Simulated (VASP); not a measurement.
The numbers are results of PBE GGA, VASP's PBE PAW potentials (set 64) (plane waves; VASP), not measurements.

The input files of a VASP run:

INCAR:
```
ALGO = Fast
EDIFF = 1E-5
EDIFFG = -0.03
ENCUT = 400
GGA = PE
IBRION = 2
ISIF = 2
ISMEAR = 0
ISPIN = 2
ISYM = 0
LASPH = .TRUE.
LCHARG = .FALSE.
LMAXMIX = 4
LORBIT = 10
LREAL = Auto
LWAVE = .TRUE.
MAGMOM = 72*0.0139
NELECT = 297.0
NELM = 100
NELMIN = 4
NSW = 60
NUPDOWN = 1
PREC = Normal
SIGMA = 0.05
SYSTEM = CaGa35N36
```

**KPOINTS**
```
Automatic
0
Gamma
  1 1 1
```

**POSCAR**
```
CaGa35N36
1
    4.8683178927    -8.4321738171     0.0000000000
    4.8683178927     8.4321738171     0.0000000000
    0.0000000000     0.0000000000    10.5562839806
Ga N Ca
35 36 1
Direct
  0.2222220000   0.1111110000   0.2500000000
  0.1111110000   0.2222220000   0.0000000000
  0.2222220000   0.1111110000   0.7500000000
  0.1075820000   0.2211740000   0.4992540000
  0.2161800000   0.4414330000   0.2457970000
  0.1111110000   0.5555560000   0.0000000000
  0.2260990000   0.4435850000   0.7485860000
  0.1102450000   0.5540330000   0.5045960000
  0.2222220000   0.7777780000   0.2500000000
  0.1111110000   0.8888890000   0.0000000000
  0.2222220000   0.7777780000   0.7500000000
  0.1111110000   0.8888890000   0.5000000000
  0.5555560000   0.1111110000   0.2500000000
  0.4444440000   0.2222220000   0.0000000000
  0.5555560000   0.1111110000   0.7500000000
  0.4461440000   0.2185300000   0.4976840000
  0.5575120000   0.4476160000   0.2539430000
  0.4444440000   0.5555560000   0.0000000000
  0.5498240000   0.4400290000   0.7534860000
  0.5602940000   0.7819460000   0.2489580000
  0.4444440000   0.8888890000   0.0000000000
  0.5493940000   0.7740510000   0.7528080000
  0.4446970000   0.8860930000   0.4977150000
  0.8888890000   0.1111110000   0.2500000000
  0.7777780000   0.2222220000   0.0000000000
  0.8888890000   0.1111110000   0.7500000000
  0.7777780000   0.2222220000   0.5000000000
  0.8888890000   0.4444440000   0.2500000000
  0.7777780000   0.5555560000   0.0000000000
  0.8888890000   0.4444440000   0.7500000000
  0.7758290000   0.5530480000   0.4974090000
  0.8888890000   0.7777780000   0.2500000000
  0.7777780000   0.8888890000   0.0000000000
  0.8888890000   0.7777780000   0.7500000000
  0.7772860000   0.8904000000   0.5000870000
  0.2222220000   0.1111110000   0.4385000000
  0.1111110000   0.2222220000   0.1885000000
  0.2222220000   0.1111110000   0.9385000000
  0.1111110000   0.2222220000   0.6885000000
  0.2230530000   0.4445900000   0.4340300000
  0.1111110000   0.5555560000   0.1885000000
  0.2222220000   0.4444440000   0.9385000000
  0.1111110000   0.5555560000   0.6885000000
  0.2222220000   0.7777780000   0.4385000000
  0.1111110000   0.8888890000   0.1885000000
  0.2222220000   0.7777780000   0.9385000000
  0.1111110000   0.8888890000   0.6885000000
  0.5555560000   0.1111110000   0.4385000000
  0.4444440000   0.2222220000   0.1885000000
  0.5555560000   0.1111110000   0.9385000000
  0.4444440000   0.2222220000   0.6885000000
  0.5519610000   0.4441200000   0.4357410000
  0.4444440000   0.5555560000   0.1885000000
  0.5555560000   0.4444440000   0.9385000000
  0.4470490000   0.5578830000   0.6904340000
  0.5553230000   0.7724720000   0.4391340000
  0.4444440000   0.8888890000   0.1885000000
  0.5555560000   0.7777780000   0.9385000000
  0.4444440000   0.8888890000   0.6885000000
  0.8888890000   0.1111110000   0.4385000000
  0.7777780000   0.2222220000   0.1885000000
  0.8888890000   0.1111110000   0.9385000000
  0.7777780000   0.2222220000   0.6885000000
  0.8888890000   0.4444440000   0.4385000000
  0.7777780000   0.5555560000   0.1885000000
  0.8888890000   0.4444440000   0.9385000000
  0.7777780000   0.5555560000   0.6885000000
  0.8888890000   0.7777780000   0.4385000000
  0.7777780000   0.8888890000   0.1885000000
  0.8888890000   0.7777780000   0.9385000000
  0.7777780000   0.8888890000   0.6885000000
  0.4397140000   0.5552520000   0.4992920000
```

POTCAR, in this order: Ga N Ca_sv (PBE.64 set). Program: vasp_gam.

Output of the run:

OSZICAR:
```
...
RMM:  10    -0.423438176040E+03   -0.72018E-05   -0.98380E-05   658   0.118E-02
   4 F= -.42343818E+03 E0= -.42343818E+03  d E =-.298855E+00  mag=     1.0000
       N       E                     dE             d eps       ncg     rms          rms(c)
DAV:   1    -0.423438795631E+03   -0.62679E-03   -0.14132E-01   864   0.863E-01    0.785E-02
RMM:   2    -0.423438966321E+03   -0.17069E-03   -0.29489E-03   752   0.118E-01    0.396E-02
RMM:   3    -0.423438979837E+03   -0.13516E-04   -0.56148E-04   836   0.439E-02    0.283E-02
RMM:   4    -0.423438966350E+03    0.13486E-04   -0.12870E-04   734   0.216E-02    0.104E-02
RMM:   5    -0.423438966269E+03    0.81731E-07   -0.26379E-05   493   0.980E-03
   5 F= -.42343897E+03 E0= -.42343897E+03  d E =-.299645E+00  mag=     1.0000
       N       E                     dE             d eps       ncg     rms          rms(c)
DAV:   1    -0.423466217005E+03   -0.27251E-01   -0.13549E+01   752   0.901E+00    0.641E-01
RMM:   2    -0.423483478129E+03   -0.17261E-01   -0.22865E-01   757   0.103E+00    0.279E-01
RMM:   3    -0.423484251100E+03   -0.77297E-03   -0.34221E-02   821   0.385E-01    0.192E-01
RMM:   4    -0.423483282692E+03    0.96841E-03   -0.77478E-03   811   0.181E-01    0.597E-02
RMM:   5    -0.423483420979E+03   -0.13829E-03   -0.19710E-03  1004   0.820E-02    0.371E-02
RMM:   6    -0.423483447707E+03   -0.26728E-04   -0.52910E-04  1065   0.363E-02    0.232E-02
RMM:   7    -0.423483454599E+03   -0.68923E-05   -0.12013E-04   751   0.173E-02    0.110E-02
RMM:   8    -0.423483458303E+03   -0.37037E-05   -0.69448E-05   596   0.111E-02
   6 F= -.42348346E+03 E0= -.42348346E+03  d E =-.444920E-01  mag=     1.0000
       N       E                     dE             d eps       ncg     rms          rms(c)
DAV:   1    -0.423484082321E+03   -0.62772E-03   -0.83037E-01   848   0.224E+00    0.160E-01
RMM:   2    -0.423485152739E+03   -0.10704E-02   -0.14177E-02   754   0.257E-01    0.685E-02
RMM:   3    -0.423485210014E+03   -0.57275E-04   -0.21757E-03   833   0.966E-02    0.482E-02
RMM:   4    -0.423485152967E+03    0.57047E-04   -0.50738E-04   842   0.454E-02    0.158E-02
RMM:   5    -0.423485161668E+03   -0.87006E-05   -0.13247E-04   872   0.206E-02    0.938E-03
RMM:   6    -0.423485163575E+03   -0.19075E-05   -0.41591E-05   557   0.101E-02
   7 F= -.42348516E+03 E0= -.42348516E+03  d E =-.461973E-01  mag=     1.0000
       N       E                     dE             d eps       ncg     rms          rms(c)
DAV:   1    -0.423492765114E+03   -0.76034E-02   -0.18706E+00   768   0.349E+00    0.269E-01
RMM:   2    -0.423495337159E+03   -0.25720E-02   -0.37069E-02   744   0.442E-01    0.126E-01
RMM:   3    -0.423495632049E+03   -0.29489E-03   -0.68371E-03   870   0.168E-01    0.925E-02
RMM:   4    -0.423495475309E+03    0.15674E-03   -0.11800E-03   789   0.745E-02    0.300E-02
RMM:   5    -0.423495483424E+03   -0.81152E-05   -0.29089E-04   924   0.344E-02    0.206E-02
RMM:   6    -0.423495481931E+03    0.14936E-05   -0.16045E-04   862   0.208E-02    0.122E-02
RMM:   7    -0.423495481113E+03    0.81729E-06   -0.25567E-05   521   0.953E-03
   8 F= -.42349548E+03 E0= -.42349548E+03  d E =-.103175E-01  mag=     1.0000
       N       E                     dE             d eps       ncg     rms          rms(c)
DAV:   1    -0.423495766864E+03   -0.28493E-03   -0.10127E-01   880   0.811E-01    0.630E-02
RMM:   2    -0.423495906425E+03   -0.13956E-03   -0.20038E-03   751   0.102E-01    0.289E-02
RMM:   3    -0.423495925059E+03   -0.18634E-04   -0.38231E-04   885   0.393E-02    0.212E-02
RMM:   4    -0.423495917820E+03    0.72393E-05   -0.65289E-05   755   0.172E-02
   9 F= -.42349592E+03 E0= -.42349592E+03  d E =-.107542E-01  mag=     1.0000
       N       E                     dE             d eps       ncg     rms          rms(c)
DAV:   1    -0.423500434169E+03   -0.45091E-02   -0.11393E+00   768   0.271E+00    0.183E-01
RMM:   2    -0.423501660754E+03   -0.12266E-02   -0.18195E-02   745   0.310E-01    0.845E-02
RMM:   3    -0.423501794410E+03   -0.13366E-03   -0.32470E-03   832   0.120E-01    0.603E-02
RMM:   4    -0.423501737370E+03    0.57040E-04   -0.59415E-04   790   0.512E-02    0.194E-02
RMM:   5    -0.423501747727E+03   -0.10357E-04   -0.15650E-04   906   0.240E-02    0.983E-03
RMM:   6    -0.423501749478E+03   -0.17508E-05   -0.38876E-05   559   0.109E-02
  10 F= -.42350175E+03 E0= -.42350175E+03  d E =-.583166E-02  mag=     1.0000
       N       E                     dE             d eps       ncg     rms          rms(c)
DAV:   1    -0.423502075167E+03   -0.32744E-03   -0.18006E-01   848   0.108E+00    0.728E-02
RMM:   2    -0.423502272749E+03   -0.19758E-03   -0.28848E-03   750   0.123E-01    0.341E-02
RMM:   3    -0.423502294175E+03   -0.21426E-04   -0.51487E-04   852   0.477E-02    0.240E-02
RMM:   4    -0.423502285808E+03    0.83667E-05   -0.96063E-05   785   0.206E-02
  11 F= -.42350229E+03 E0= -.42350229E+03  d E =-.636799E-02  mag=     1.0000
       N       E                     dE             d eps       ncg     rms          rms(c)
DAV:   1    -0.423503734898E+03   -0.14407E-02   -0.80863E-01   768   0.228E+00    0.155E-01
RMM:   2    -0.423504711543E+03   -0.97665E-03   -0.13446E-02   744   0.264E-01    0.715E-02
RMM:   3    -0.423504833682E+03   -0.12214E-03   -0.24876E-03   832   0.102E-01    0.513E-02
RMM:   4    -0.423504788159E+03    0.45523E-04   -0.42246E-04   783   0.432E-02    0.164E-02
RMM:   5    -0.423504794463E+03   -0.63046E-05   -0.11286E-04   828   0.202E-02    0.849E-03
RMM:   6    -0.423504795436E+03   -0.97222E-06   -0.28707E-05   502   0.942E-03
  12 F= -.42350480E+03 E0= -.42350480E+03  d E =-.250963E-02  mag=     1.0000
       N       E                     dE             d eps       ncg     rms          rms(c)
DAV:   1    -0.423504809710E+03   -0.15247E-04   -0.70683E-03   848   0.213E-01    0.151E-02
RMM:   2    -0.423504819303E+03   -0.95933E-05   -0.12478E-04   733   0.251E-02    0.733E-03
RMM:   3    -0.423504820354E+03   -0.10504E-05   -0.21544E-05   490   0.987E-03    0.488E-03
RMM:   4    -0.423504820276E+03    0.78078E-07   -0.54239E-06   448   0.455E-03
  13 F= -.42350482E+03 E0= -.42350482E+03  d E =-.253447E-02  mag=     1.0000
       N       E                     dE             d eps       ncg     rms          rms(c)
DAV:   1    -0.423505187227E+03   -0.36687E-03   -0.52191E-01   768   0.185E+00    0.129E-01
RMM:   2    -0.423505873362E+03   -0.68614E-03   -0.89565E-03   744   0.213E-01    0.546E-02
RMM:   3    -0.423505945547E+03   -0.72185E-04   -0.14720E-03   826   0.808E-02    0.402E-02
RMM:   4    -0.423505913929E+03    0.31618E-04   -0.26208E-04   784   0.349E-02    0.128E-02
RMM:   5    -0.423505918442E+03   -0.45123E-05   -0.70851E-05   727   0.163E-02
  14 F= -.42350592E+03 E0= -.42350592E+03  d E =-.109817E-02  mag=     1.0000
       N       E                     dE             d eps       ncg     rms          rms(c)
DAV:   1    -0.423505919135E+03   -0.52055E-05   -0.55874E-04   824   0.608E-02    0.491E-03
RMM:   2    -0.423505919592E+03   -0.45708E-06   -0.87472E-06   446   0.685E-03    0.223E-03
RMM:   3    -0.423505919604E+03   -0.11991E-07   -0.13317E-06   391   0.269E-03    0.123E-03
RMM:   4    -0.423505919596E+03    0.82982E-08   -0.37904E-07   216   0.162E-03
  15 F= -.42350592E+03 E0= -.42350592E+03  d E =-.109932E-02  mag=     1.0000
       N       E                     dE             d eps       ncg     rms          rms(c)
DAV:   1    -0.423506079780E+03   -0.16018E-03   -0.16643E-01   752   0.104E+00    0.794E-02
RMM:   2    -0.423506321338E+03   -0.24156E-03   -0.31926E-03   745   0.128E-01    0.350E-02
RMM:   3    -0.423506350777E+03   -0.29439E-04   -0.55885E-04   848   0.483E-02    0.256E-02
RMM:   4    -0.423506339314E+03    0.11463E-04   -0.94802E-05   770   0.212E-02    0.838E-03
RMM:   5    -0.423506339911E+03   -0.59754E-06   -0.19495E-05   466   0.962E-03
  16 F= -.42350634E+03 E0= -.42350634E+03  d E =-.420316E-03  mag=     1.0000
```

### OUTCAR
```
------------------------ aborting loop because EDIFF is reached ----------------------------------------
  FORCE on cell =-STRESS in cart. coord.  units (eV):
  Direction    XX          YY          ZZ          XY          YZ          ZX
  --------------------------------------------------------------------------------------
  Total       25.3117451     25.5729250     15.3224041     -0.0208131     -0.0360084     -0.0099648
  in kB       46.7921640     47.2749903     28.3255241     -0.0384759     -0.0665664     -0.0184213
  external PRESSURE =      40.7975595 kB  Pullay stress =       0.0000000 kB
  volume of cell :      866.68
      direct lattice vectors                 reciprocal lattice vectors
     4.868317893 -8.432173817  0.000000000     0.102704879 -0.059296690  0.000000000
     4.868317893  8.432173817  0.000000000     0.102704879  0.059296690  0.000000000
     0.000000000  0.000000000 10.556283981     0.000000000  0.000000000  0.094730305
  FREE ENERGIE OF THE ION-ELECTRON SYSTEM (eV)
  ---------------------------------------------------
  free  energy   TOTEN  =      -423.5063399112 eV

  energy  without entropy=     -423.5063399112  energy(sigma->0) =     -423.50633991

 total charge

# of ion       s       p       d       tot
------------------------------------------
    1        1.000   1.359   0.362   2.720
    2        1.002   1.378   0.371   2.751
    3        1.000   1.360   0.363   2.723
    4        1.008   1.407   0.383   2.798
    5        1.000   1.377   0.375   2.752
    6        1.002   1.377   0.370   2.750
    7        1.001   1.381   0.374   2.757
    8        1.007   1.406   0.383   2.796
    9        1.000   1.358   0.361   2.720
   10        1.000   1.354   0.360   2.714
   11        1.000   1.360   0.363   2.722
   12        1.000   1.354   0.361   2.716
   13        0.999   1.353   0.360   2.712
   14        1.002   1.377   0.370   2.749
   15        1.000   1.359   0.362   2.721
   16        1.007   1.407   0.383   2.797
   17        1.000   1.377   0.374   2.752
   18        0.991   1.322   0.349   2.662
   19        1.001   1.381   0.375   2.757
   20        1.000   1.377   0.374   2.751
   21        1.002   1.377   0.370   2.749
   22        1.001   1.381   0.375   2.758
   23        1.007   1.406   0.383   2.796
   24        0.999   1.353   0.360   2.713
   25        0.999   1.352   0.359   2.711
   26        1.000   1.359   0.362   2.721
   27        0.997   1.351   0.360   2.708
   28        0.999   1.353   0.360   2.712
   29        1.002   1.377   0.370   2.749
   30        1.000   1.359   0.362   2.721
   31        1.007   1.406   0.383   2.797
   32        1.000   1.358   0.361   2.720
   33        1.002   1.377   0.370   2.749
   34        1.000   1.360   0.363   2.723
   35        1.008   1.407   0.383   2.797
   36        1.240   2.446   0.000   3.686
   37        1.239   2.458   0.000   3.698
   38        1.240   2.453   0.000   3.693
   39        1.240   2.447   0.000   3.688
   40        1.241   2.488   0.000   3.730
   41        1.239   2.458   0.000   3.698
   42        1.240   2.458   0.000   3.698
   43        1.240   2.447   0.000   3.687
   44        1.240   2.446   0.000   3.685
   45        1.240   2.450   0.000   3.690
   46        1.240   2.453   0.000   3.693
   47        1.240   2.452   0.000   3.692
   48        1.243   2.463   0.000   3.705
   49        1.239   2.458   0.000   3.698
   50        1.240   2.455   0.000   3.694
   51        1.240   2.447   0.000   3.688
   52        1.242   2.488   0.000   3.729
   53        1.241   2.431   0.000   3.672
   54        1.240   2.458   0.000   3.698
   55        1.236   2.485   0.000   3.721
   56        1.242   2.488   0.000   3.730
   57        1.239   2.458   0.000   3.698
   58        1.240   2.458   0.000   3.698
   59        1.240   2.447   0.000   3.687
   60        1.243   2.462   0.000   3.705
   61        1.240   2.447   0.000   3.687
   62        1.240   2.455   0.000   3.694
   63        1.240   2.451   0.000   3.691
   64        1.243   2.463   0.000   3.705
   65        1.239   2.458   0.000   3.698
   66        1.240   2.454   0.000   3.694
   67        1.240   2.447   0.000   3.688
   68        1.240   2.446   0.000   3.685
   69        1.239   2.458   0.000   3.698
   70        1.240   2.453   0.000   3.692
   71        1.240   2.447   0.000   3.688
   72        2.073   5.895   0.460   8.429
--------------------------------------------------
tot         81.769 142.329  13.353 237.452

 magnetization (x)

# of ion       s       p       d       tot
------------------------------------------
    1        0.009   0.000  -0.000   0.008
    2        0.007  -0.000  -0.000   0.007
    3        0.009  -0.000  -0.000   0.008
    4        0.006   0.000  -0.000   0.007
    5        0.008   0.000  -0.000   0.008
    6        0.007  -0.000  -0.000   0.007
    7        0.008   0.000  -0.000   0.008
    8        0.006   0.000  -0.000   0.007
    9        0.009   0.000  -0.000   0.008
...
```
(Selected blocks of OUTCAR.)

CONTCAR:
```
CaGa35N36
   1.00000000000000
     4.8683178927000004   -8.4321738171000007    0.0000000000000000
     4.8683178927000004    8.4321738171000007    0.0000000000000000
     0.0000000000000000    0.0000000000000000   10.5562839805999999
  Ga              N               Ca
    35    36     1
Direct
     0.2220774150549888    0.1109203144071281    0.2505051803250711
     0.1099145042423330    0.2201811277566171    0.9998911817870543
     0.2220991907592565    0.1109435788205871    0.7488485184018443
     0.1079985211649084    0.2213217330853952    0.4994288315767834
     0.2169539069085557    0.4417668572139830    0.2472199562903541
     0.1098199128381262    0.5562548074448693    0.9999468895642160
     0.2215772522234165    0.4439273417231852    0.7552151293338201
     0.1079200921698089    0.5529693694492827    0.4992873749546941
     0.2221979691625344    0.7777791206354763    0.2505358841502107
     0.1110355411584023    0.8887250307065403    0.9996222732736600
     0.2221689360389237    0.7773052222770118    0.7488473938836608
     0.1109803091129685    0.8886628587854379    0.4994427669242046
     0.5548933314015705    0.1106846820513043    0.2511810025250809
     0.4435841744330726    0.2202006771725651    0.9998830406635443
     0.5554734839350359    0.1107786758375629    0.7492376460296483
     0.4463777546109117    0.2215000781635872    0.4995186871341794
     0.5575953633961784    0.4417564600777679    0.2474268240882816
     0.4442688849271410    0.5554050843852554    0.0002795608716836
     0.5553830307629133    0.4439624162619601    0.7552468222622515
     0.5578135835972503    0.7823114698879372    0.2474208471556547
     0.4436937087378554    0.8899712717536630    0.9999951192793044
     0.5554554794933836    0.7775331204855880    0.7551665491991890
     0.4465961654953380    0.8912142908331440    0.4994055766276484
     0.8889654216672038    0.1106944907623839    0.2510931613676652
     0.7777576892960048    0.2222043151495904    0.0003899231367010
     0.8885942424397808    0.1107968784808944    0.7491141063355820
     0.7774821163923185    0.2218760405052001    0.4985271465717460
     0.8889442887424099    0.4449694223442096    0.2511705430788982
     0.7794830166727693    0.5561651128120424    0.0000617184168301
     0.8885264388944794    0.4440904013646620    0.7491596970263515
     0.7775115715681594    0.5529304505142898    0.4993982647803563
     0.8888837389077632    0.7778094649410339    0.2505282421184050
     0.7796226349225831    0.8900197923270805    0.9998892191190263
     0.8885256072666019    0.7773535641097495    0.7489498929885949
     0.7776629172806658    0.8909122468068075    0.4994425711393892
     0.2222352497509457    0.1113774513257040    0.4388975211967846
     0.1096627973956892    0.2191057704720022    0.1864731283969636
     0.2218526613744053    0.1103723010769139    0.9369949056770516
     0.1111758173673220    0.2225201021190906    0.6887506201838280
     0.1951118136711359    0.4306826628169564    0.4294877170049484
     0.1096869890218292    0.5571648916244508    0.1865348893005475
     0.2193762356532210    0.4429708286195266    0.9434321997214187
     0.1110563606668777    0.5548779770508551    0.6887369300835106
     0.2223441060388851    0.7772787118615833    0.4389290801147295
     0.1110365266878372    0.8887947471195888    0.1882278150436407
     0.2219605121536803    0.7779675824367193    0.9369877385626629
     0.1109545946960039    0.8885658503421409    0.6875975604158219
     0.5548586287632722    0.1105869038516931    0.4388584073939112
     0.4426784192049966    0.2191750963461985    0.1865474606043177
     0.5562153515429300    0.1113498905460118    0.9373764376027904
     0.4446070778497836    0.2225059517402183    0.6889076245731308
     0.5678634291872686    0.4311417934027700    0.4298100276259850
     0.4441109463476021    0.5552802985336455    0.1909007984412412
     0.5567307135347043    0.4429961860751143    0.9434082437873743
     0.4440877078506091    0.5551746770012231    0.7122076416105052
     0.5680798806982401    0.8029525975851772    0.4298384603851889
     0.4428537280466619    0.8899916444157625    0.1866257384190904
     0.5568069838960098    0.7803022880357650    0.9433336759062653
     0.4446503517541077    0.8882818013977265    0.6888271979608773
     0.8885963222275222    0.1103340319684801    0.4387924406062539
     0.7776906610521003    0.2222034726216416    0.1888420430971126
     0.8885191064148366    0.1113893850588422    0.9372308800288052
     0.7776044218295898    0.2219618216031641    0.6873375178391773
     0.8885048259980284    0.4445719016238061    0.4388461464241484
     0.7803028892666618    0.5571158589130997    0.1866628875569679
     0.8884383043764265    0.4437087743552623    0.9373154148533704
     0.7768968592378573    0.5549926994781059    0.6888063983064585
     0.8881710740628826    0.7772102271730861    0.4389175528871990
     0.7804769813208827    0.8900216689972089    0.1865511979204556
     0.8893577506725655    0.7779349098893388    0.9370840876557328
     0.7770090680216026    0.8882766974502053    0.6887822574830874
     0.4432266566893979    0.5547737757371286    0.4968158129469970
```

At this cut-off the stress carries a Pulay error, which pulls relaxed volumes low. The cell is charged, with a uniform compensating background. The supercell is sampled at Γ alone, which is coarse: total energies, pressure and levels can be off, energies of defects by several tenths of an eV.

The cell is a supercell with a defect, built from GaN (wurtzite): Ca_Ga, charge -2. Ca on a Ga site is a single acceptor, already full at charge -1. The second added electron sits in the conduction band, spread over the whole cell (moments of about 0.01 μB on most atoms), so this is not a localised charge state of the defect.
